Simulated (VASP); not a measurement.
Set up this calculation in VASP 6.6.1, as the native input.

```yaml
Task: single point
Functional: PBE
Dispersion: D3(BJ)
Potentials_or_basis: VASP PAW PBE potentials, release 64 (Ga_d, P, Cl)
Cutoff: 520 eV
k_mesh: 6 × 6 × 1
Occupations: gaussian, width 0.1 eV
Spin: no spin polarisation
Dipole_correction: yes
Further_INCAR_settings: ALGO = Normal; EDIFF = 1e-06; NBANDS = 24
```

The structure of GaPCl2 lies in POSCAR:

```
GaPCl2
1.0
    3.7395700000      0.0000000000      0.0000000000
   -1.8697850000      3.2385626192      0.0000000000
    0.0000000000      0.0000000000     32.0000000000
Ga P Cl
1 1 2
Direct
    0.3333333333      0.6666666667      0.5119270833
    0.6666666667      0.3333333333      0.4880729167
    0.3333333333      0.6666666667      0.5819270833
    0.6666666667      0.3333333333      0.4227604167
```

The cell was built by a generator and needn't be a form met in nature.

The input as run:

INCAR

```
PREC = Accurate
ENCUT = 520
EDIFF = 1E-6
ISMEAR = 0
SIGMA = 0.1
LREAL = False
LASPH = True
NELM = 60
ALGO = Normal
ISIF = 2
LWAVE = False
LCHARG = False
LDIPOL = True
IDIPOL = 3
DIPOL = 0.5 0.5 0.501
GGA = PE
IVDW = 12
NBANDS = 24
```

KPOINTS

```
regular mesh
0
Gamma
  6 6 1
```

Potentials or basis: VASP PAW PBE potentials, release 64 (Ga_d, P, Cl).

Run with:

```bash
$ cat potpaw_PBE.64/Ga_d/POTCAR potpaw_PBE.64/P/POTCAR potpaw_PBE.64/Cl/POTCAR > POTCAR
$ mpirun -np 1 vasp_std > vasp.out
```

It gave:

```json
{"Largest force": "1.589 eV/Å", "Band gap on the k mesh": "1.48 eV, direct", "Dispersion energy per atom": "-0.188 eV"}
```

Wall time 51 s on 1 thread of Intel(R) Xeon(R) 6975P-C (Granite Rapids), with other jobs on the host, peak memory 0.44 GiB.
